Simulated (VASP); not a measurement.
# YbAl3: structure and properties in VASP, part 8 of 11

Wanted: the relaxed cell of YbAl3 and its properties. The start is a computed cell from the Materials Project.

VASP 6.6.1, plane waves and PAW; the level of theory is named at each step.

Still holding for the runs below: This run allows spin, but its moments start at zero, where symmetry between the spins tends to hold them. Its electron count is odd, so without a moment it is a metal by construction. The k-mesh is coarse for a metal. DFT+U on an f shell has many metastable occupations, and no search among them was made.

So far. Step 8 (Second relaxation): It ends with forces that vanish by symmetry and a pressure of -0.06 GPa. The volume moved by under 0.01 %: the run met its threshold at the first step. Step 9 (Density, ELF and potential (PBEsol + U)): In this run the pressure is -0.10 GPa, small enough to go on. The relaxed cell has a = 4.203 Å (conventional setting).

## Step 10: Bands along the symmetry lines (PBEsol + U)

Level of this step: PBEsol, DFT+U (Yb f 5 eV), zero-moment start; plane waves and PAW (Yb, Al) (VASP).

The mesh alone shows little of the dispersion and can miss band extrema, so KPOINTS_OPT adds a path through the symmetry points after the self-consistent cycle.

INCAR

```
SYSTEM = YbAl3
PREC = Accurate
ENCUT = 450
EDIFF = 1E-06
NELM = 150
ISMEAR = 1
SIGMA = 0.2
LREAL = .FALSE.
ALGO = Normal
GGA = PS
NBANDS = 32
ISPIN = 2
MAGMOM = 0 -0 -0 -0
LDAU = .TRUE.
LDAUTYPE = 2
LDAUL = 3 -1
LDAUU = 5 0
LDAUJ = 0 0
LDAUPRINT = 1
LASPH = .TRUE.
LMAXMIX = 6
AMIX = 0.2
BMIX = 1E-04
AMIX_MAG = 0.8
BMIX_MAG = 1E-04
LORBIT = 11
LWAVE = .FALSE.
LCHARG = .FALSE.
KPAR = 8
```

POSCAR

```
YbAl3
1.0
    4.2031785022      0.0000000000      0.0000000000
    0.0000000000      4.2031785022      0.0000000000
    0.0000000000      0.0000000000      4.2031785022
Yb Al
1 3
Direct
    0.0000000000      0.0000000000      0.0000000000
    0.0000000000      0.5000000000      0.5000000000
    0.5000000000      0.5000000000      0.0000000000
    0.5000000000      0.0000000000      0.5000000000
```

KPOINTS

```
Automatic mesh
0
Gamma
5 5 5
0 0 0
```

KPOINTS_OPT

```
Line mode
16
Line-mode
Reciprocal
  0.00000000   0.00000000   0.00000000 GAMMA
  0.00000000   0.50000000   0.00000000 X

  0.00000000   0.50000000   0.00000000 X
  0.50000000   0.50000000   0.00000000 M

  0.50000000   0.50000000   0.00000000 M
  0.00000000   0.00000000   0.00000000 GAMMA

  0.00000000   0.00000000   0.00000000 GAMMA
  0.50000000   0.50000000   0.50000000 R

  0.50000000   0.50000000   0.50000000 R
  0.00000000   0.50000000   0.00000000 X

  0.50000000   0.50000000   0.00000000 M
  0.50000000   0.50000000   0.50000000 R
```

The projector-augmented-wave data sets are Yb and Al (PBE family, release 64).

Started as:

```console
mpirun -np 8 vasp_std
```

Log:

```text
[... set-up lines as in an earlier step ...]
 entering main loop
       N       E                     dE             d eps       ncg     rms          rms(c)
DAV:   1     0.166782821982E+03    0.16678E+03   -0.93796E+03  1936   0.531E+03
DAV:   2     0.852719552800E+01   -0.15826E+03   -0.14418E+03  1912   0.796E+02
DAV:   3    -0.130099055843E+02   -0.21537E+02   -0.20729E+02  1824   0.107E+02
DAV:   4    -0.157541535893E+02   -0.27442E+01   -0.27169E+01  2280   0.307E+01
DAV:   5    -0.169756447998E+02   -0.12215E+01   -0.12200E+01  2128   0.134E+01    0.348E+01
DAV:   6    -0.167584838962E+02    0.21716E+00   -0.12352E+00  2184   0.509E+01    0.272E+01
DAV:   7    -0.168147819950E+02   -0.56298E-01   -0.13154E+00  1720   0.583E+01    0.198E+01
DAV:   8    -0.166465374862E+02    0.16824E+00   -0.29067E-01  2232   0.251E+01    0.540E+00
DAV:   9    -0.166072528641E+02    0.39285E-01   -0.18165E-01  2208   0.180E+01    0.178E+00
DAV:  10    -0.166046514244E+02    0.26014E-02   -0.26851E-02  2400   0.452E+00    0.823E-01
DAV:  11    -0.166057881088E+02   -0.11367E-02   -0.90151E-03  2368   0.475E+00    0.813E-01
DAV:  12    -0.166040698472E+02    0.17183E-02   -0.94614E-03  2016   0.509E+00    0.512E-01
DAV:  13    -0.166039930824E+02    0.76765E-04   -0.16527E-03  2368   0.176E+00    0.126E-01
DAV:  14    -0.166040023912E+02   -0.93088E-05   -0.61441E-04  2424   0.635E-01    0.135E-01
DAV:  15    -0.166040158934E+02   -0.13502E-04   -0.13507E-04  1624   0.400E-02    0.116E-01
DAV:  16    -0.166040162886E+02   -0.39519E-06   -0.17907E-05  2096   0.429E-02    0.936E-02
DAV:  17    -0.166040142021E+02    0.20865E-05   -0.14026E-05  1864   0.233E-01    0.412E-02
DAV:  18    -0.166040114948E+02    0.27074E-05   -0.47194E-06  1344   0.121E-01    0.596E-02
DAV:  19    -0.166040111246E+02    0.37020E-06   -0.71983E-07  1328   0.760E-03
   1 F= -.16604011E+02 E0= -.16604741E+02  d E =0.218924E-02  mag=     0.0000
 Start KPOINTS_OPT (optional k-point list driver)
k-point batch [1-10\96]
       N       E                     dE             ncg
DAV:   1     0.786304398840E+03   -0.94706E+03     1936
DAV:   2    -0.757735347385E+03   -0.15440E+04     1960
DAV:   3    -0.962147128604E+03   -0.20441E+03     1896
DAV:   4    -0.993066657681E+03   -0.30920E+02     2240
DAV:   5    -0.997703644686E+03   -0.46370E+01     2104
DAV:   6    -0.998166459241E+03   -0.46281E+00     2112
DAV:   7    -0.998184393705E+03   -0.17934E-01     2016
DAV:   8    -0.998184972394E+03   -0.57869E-03     2040
DAV:   9    -0.998184999993E+03   -0.27598E-04     2008
DAV:  10    -0.998185000787E+03   -0.79469E-06     1168
[...]
k-point batch [91-96\96]
       N       E                     dE             ncg
DAV:   1     0.451014757683E+04   -0.63180E+04     1168
DAV:   2     0.361755820039E+04   -0.89259E+03     1160
DAV:   3     0.350558780632E+04   -0.11197E+03     1216
DAV:   4     0.349220465062E+04   -0.13383E+02     1504
DAV:   5     0.349092172148E+04   -0.12829E+01     1240
DAV:   6     0.349075612197E+04   -0.16560E+00     1288
DAV:   7     0.349074881711E+04   -0.73049E-02     1144
DAV:   8     0.349074836087E+04   -0.45624E-03     1288
DAV:   9     0.349074833697E+04   -0.23897E-04     1120
DAV:  10     0.349074833561E+04   -0.13581E-05     1000
DAV:  11     0.349074833546E+04   -0.15878E-06      608
```

Elapsed: 47 s, on 8 MPI ranks of Intel Xeon 6975P-C (Granite Rapids), shared host; peak memory 2 GiB.

OUTCAR, selected parts (step 10):

```text
   k-points           NKPTS =     10   k-points in BZ     NKDIM =     10   number of bands    NBANDS=     32

   NELECT =      33.0000    total number of electrons

atom =   1  type =  1  l = 3

 onsite density matrix

spin component  1

  0.9770  0.0000  0.0034  0.0000 -0.0000 -0.0000 -0.0000
  0.0000  0.9684  0.0000 -0.0000 -0.0000 -0.0000 -0.0000
  0.0034  0.0000  0.9752  0.0000  0.0000  0.0000  0.0000
  0.0000 -0.0000  0.0000  0.9797  0.0000 -0.0000 -0.0000
 -0.0000 -0.0000  0.0000  0.0000  0.9752  0.0000 -0.0034
 -0.0000 -0.0000  0.0000 -0.0000  0.0000  0.9726 -0.0000
 -0.0000 -0.0000  0.0000 -0.0000 -0.0034 -0.0000  0.9770

spin component  2

  0.9770  0.0000  0.0034  0.0000 -0.0000 -0.0000 -0.0000
  0.0000  0.9684  0.0000 -0.0000 -0.0000  0.0000 -0.0000
  0.0034  0.0000  0.9752  0.0000  0.0000  0.0000  0.0000
  0.0000 -0.0000  0.0000  0.9797  0.0000 -0.0000 -0.0000
 -0.0000 -0.0000  0.0000  0.0000  0.9752  0.0000 -0.0034
 -0.0000  0.0000  0.0000 -0.0000  0.0000  0.9726 -0.0000
 -0.0000 -0.0000  0.0000 -0.0000 -0.0034 -0.0000  0.9770

 occupancies and eigenvectors

  o =  0.9684  v = -0.0000  1.0000  0.0000  0.0000 -0.0000  0.0000 -0.0000  0.0000  0.0000  0.0000  0.0000  0.0000  0.0000  0.0000      0.0000  0.0000  0.0000  0.0000  0.0000  0.0000  0.0000  0.0000  0.0000  0.0000  0.0000  0.0000  0.0000  0.0000
  o =  0.9684  v =  0.0000  0.0000  0.0000  0.0000  0.0000  0.0000  0.0000 -0.0000  1.0000  0.0000 -0.0000  0.0000 -0.0000  0.0000      0.0000  0.0000  0.0000  0.0000  0.0000  0.0000  0.0000  0.0000  0.0000  0.0000  0.0000  0.0000  0.0000  0.0000
  o =  0.9726  v =  0.6124  0.0000 -0.7906 -0.0000  0.0015  0.0004  0.0012  0.0000  0.0000  0.0000  0.0000  0.0000  0.0000  0.0000      0.0000  0.0000  0.0000  0.0000  0.0000  0.0000  0.0000  0.0000  0.0000  0.0000  0.0000  0.0000  0.0000  0.0000
  o =  0.9726  v = -0.0011  0.0000  0.0015  0.0000  0.7848 -0.1211  0.6079  0.0000  0.0000  0.0000  0.0000  0.0000  0.0000  0.0000      0.0000  0.0000  0.0000  0.0000  0.0000  0.0000  0.0000  0.0000  0.0000  0.0000  0.0000  0.0000  0.0000  0.0000
  o =  0.9726  v =  0.0004  0.0000 -0.0005 -0.0000 -0.0957 -0.9926 -0.0741  0.0000  0.0000  0.0000  0.0000  0.0000  0.0000  0.0000      0.0000  0.0000  0.0000  0.0000  0.0000  0.0000  0.0000  0.0000  0.0000  0.0000  0.0000  0.0000  0.0000  0.0000
  o =  0.9726  v =  0.0000  0.0000  0.0000  0.0000  0.0000  0.0000  0.0000 -0.0047  0.0000  0.0061  0.0000 -0.7905 -0.0139 -0.6123      0.0000  0.0000  0.0000  0.0000  0.0000  0.0000  0.0000  0.0000  0.0000  0.0000  0.0000  0.0000  0.0000  0.0000
  o =  0.9726  v =  0.0000  0.0000  0.0000  0.0000  0.0000  0.0000  0.0000  0.6124  0.0000 -0.7905  0.0000 -0.0061  0.0002 -0.0047      0.0000  0.0000  0.0000  0.0000  0.0000  0.0000  0.0000  0.0000  0.0000  0.0000  0.0000  0.0000  0.0000  0.0000
  o =  0.9726  v =  0.0000  0.0000  0.0000  0.0000  0.0000  0.0000  0.0000  0.0002 -0.0000 -0.0002 -0.0000  0.0110 -0.9999  0.0085      0.0000  0.0000  0.0000  0.0000  0.0000  0.0000  0.0000  0.0000  0.0000  0.0000  0.0000  0.0000  0.0000  0.0000
  o =  0.9797  v = -0.0006 -0.0000 -0.0005 -0.0227 -0.6122 -0.0000  0.7904  0.0000  0.0000  0.0000  0.0000  0.0000  0.0000  0.0000      0.0000  0.0000  0.0000  0.0000  0.0000  0.0000  0.0000  0.0000  0.0000  0.0000  0.0000  0.0000  0.0000  0.0000
  o =  0.9797  v = -0.0096  0.0000 -0.0074  0.9997 -0.0139 -0.0000  0.0179  0.0000  0.0000  0.0000  0.0000  0.0000  0.0000  0.0000      0.0000  0.0000  0.0000  0.0000  0.0000  0.0000  0.0000  0.0000  0.0000  0.0000  0.0000  0.0000  0.0000  0.0000
  o =  0.9797  v =  0.7905 -0.0000  0.6123  0.0121 -0.0007  0.0000  0.0009  0.0000  0.0000  0.0000  0.0000  0.0000  0.0000  0.0000      0.0000  0.0000  0.0000  0.0000  0.0000  0.0000  0.0000  0.0000  0.0000  0.0000  0.0000  0.0000  0.0000  0.0000
  o =  0.9797  v =  0.0000  0.0000  0.0000  0.0000  0.0000  0.0000  0.0000  0.0014 -0.0000  0.0011 -0.0121  0.6123 -0.0000 -0.7905      0.0000  0.0000  0.0000  0.0000  0.0000  0.0000  0.0000  0.0000  0.0000  0.0000  0.0000  0.0000  0.0000  0.0000
  o =  0.9797  v =  0.0000  0.0000  0.0000  0.0000  0.0000  0.0000  0.0000 -0.7906  0.0000 -0.6124  0.0030  0.0011 -0.0000 -0.0014      0.0000  0.0000  0.0000  0.0000  0.0000  0.0000  0.0000  0.0000  0.0000  0.0000  0.0000  0.0000  0.0000  0.0000
  o =  0.9797  v =  0.0000  0.0000  0.0000  0.0000  0.0000  0.0000  0.0000 -0.0024 -0.0000 -0.0018 -0.9999 -0.0074  0.0000  0.0095      0.0000  0.0000  0.0000  0.0000  0.0000  0.0000  0.0000  0.0000  0.0000  0.0000  0.0000  0.0000  0.0000  0.0000

 E-fermi :   5.6162

 spin component 1
 k-point     1 :       0.0000    0.0000    0.0000
  band No.  band energies     occupation
    ...
     13       4.5818      1.00000
     14       4.6685      1.00000
     15       5.0494      1.00023
     16       5.0494      1.00023
     17       5.0494      1.00023
     18       7.3621     -0.00000
     19       8.6547     -0.00000
     20       8.6547     -0.00000
     21       8.6547     -0.00000
     22      10.7822      0.00000
    ...

 k-point     2 :       0.2000    0.0000    0.0000
  band No.  band energies     occupation
    ...
     12       4.5867      1.00000
     13       4.5900      1.00000
     14       4.6616      1.00000
     15       4.9617      1.00002
     16       4.9617      1.00002
     17       5.6482      0.36636
     18       7.9644     -0.00000
     19       7.9644     -0.00000
     20       8.8045     -0.00000
     21       8.8335     -0.00000
    ...

  Total       -0.0363347     -0.0363347     -0.0363347      0.0000000      0.0000000     -0.0000000
  in kB       -0.7839675     -0.7839675     -0.7839675      0.0000000      0.0000000     -0.0000000
  external PRESSURE =      -0.7839675 kB  Pullay stress =       0.0000000 kB

 POSITION                                       TOTAL-FORCE (eV/Angst)
 -----------------------------------------------------------------------------------
      0.00000      0.00000      0.00000         0.000000      0.000000      0.000000
      0.00000      2.10159      2.10159         0.000000      0.000000      0.000000
      2.10159      2.10159      0.00000         0.000000      0.000000      0.000000
      2.10159      0.00000      2.10159         0.000000      0.000000      0.000000
 -----------------------------------------------------------------------------------
    total drift:                               -0.000000      0.000000     -0.000000

  FREE ENERGIE OF THE ION-ELECTRON SYSTEM (eV)
  ---------------------------------------------------
  free  energy   TOTEN  =       -16.6040111246 eV

  energy  without entropy=      -16.6062003604  energy(sigma->0) =      -16.60474087

 magnetization (x)
# of ion       s       p       d       f       tot
--------------------------------------------------
    1       -0.000   0.000   0.000  -0.000   0.000
    2       -0.000   0.000   0.000   0.000  -0.000
    3       -0.000   0.000   0.000   0.000  -0.000
    4       -0.000   0.000   0.000   0.000  -0.000
--------------------------------------------------
tot         -0.000   0.000   0.000  -0.000   0.000

[... 8 parts as in an earlier step ...]

[... 10 further parts left out ...]
```

Spin-orbit coupling is off here; with elements this heavy it splits and shifts levels by tenths of an eV or more.

This step gave:

- bands: 32
- pressure: -0.07840 GPa

Both spin channels agree. The electronic bands at the labelled points (eV, zero at the Fermi level; # counts the bands kept):

```
          point     #9    #10    #11    #12    #13    #14   #15   #16
              Γ  -1.03  -0.95  -0.57  -0.57  -0.57   1.75  3.04  3.04
0.47 of the way  -1.02  -0.96  -0.69  -0.69   0.24   2.23  2.23  2.82
              X  -0.97  -0.96  -0.96  -0.81   0.94   1.84  1.84  2.10
0.53 of the way  -0.98  -0.96  -0.96  -0.59   0.75   1.84  1.87  3.18
              M  -0.97  -0.96  -0.96   0.21   0.21   1.57  2.08  3.73
0.47 of the way  -1.01  -0.98  -0.80  -0.61   0.61   1.04  2.38  3.90
              Γ  -1.03  -0.95  -0.57  -0.57  -0.57   1.75  3.04  3.04
0.53 of the way  -1.00  -1.00  -0.92  -0.55  -0.55   1.18  3.51  3.51
              R  -0.97  -0.97  -0.95  -0.95  -0.95  -0.87  1.49  5.76
0.53 of the way  -0.97  -0.96  -0.95  -0.92  -0.73   1.00  3.86  3.98
              X  -0.97  -0.96  -0.96  -0.81   0.94   1.84  1.84  2.10
      jump to M  -0.97  -0.96  -0.96   0.21   0.21   1.57  2.08  3.73
0.47 of the way  -0.97  -0.96  -0.96  -0.75  -0.75  -0.70  3.27  5.49
              R  -0.97  -0.97  -0.95  -0.95  -0.95  -0.87  1.49  5.76
```

Of the projections kept (Yb, Al), the largest for each band there; the rest of the weight can lie on other orbitals:

```
point       #9      #10      #11      #12      #13      #14      #15      #16
    Γ  Yb 0.99  Yb 1.00  Yb 0.87  Yb 0.87  Yb 0.87  Yb 0.92  Yb 1.00  Yb 1.00
    X  Yb 1.00  Yb 1.00  Yb 1.00  Yb 0.69  Al 0.70  Al 0.54  Al 0.54  Yb 0.51
    M  Yb 1.00  Yb 1.00  Yb 1.00  Yb 0.60  Yb 0.60  Al 0.74  Al 0.65  Al 0.67
    Γ  Yb 0.99  Yb 1.00  Yb 0.87  Yb 0.87  Yb 0.87  Yb 0.92  Yb 1.00  Yb 1.00
    R  Yb 1.00  Yb 1.00  Yb 0.99  Yb 0.99  Yb 0.99  Yb 1.00  Yb 1.00  Yb 1.00
    X  Yb 1.00  Yb 1.00  Yb 1.00  Yb 0.69  Al 0.70  Al 0.54  Al 0.54  Yb 0.51
```

There is no gap at this level.

(Part 8 of 11 ends here.)

[Lines on the potential files, build, host, timing and source positions are cut from VASP's logs without a mark.]

[Logs are printed without paths, hosts, clocks, repeated set-up lines and the standing remarks that a program may print on its own settings, such as how far it seeks lower states.]

[Hosts, paths, dates, database ids (printed as entryN), source tags and the programs' standing remarks are cut or masked in the printed files.]

[A measured line is paired with the nearest computed mode of its activity, which favours agreement.]

[In band tables of VASP the shares of atoms and orbitals are scaled to a sum of 1 inside the atoms' spheres.]
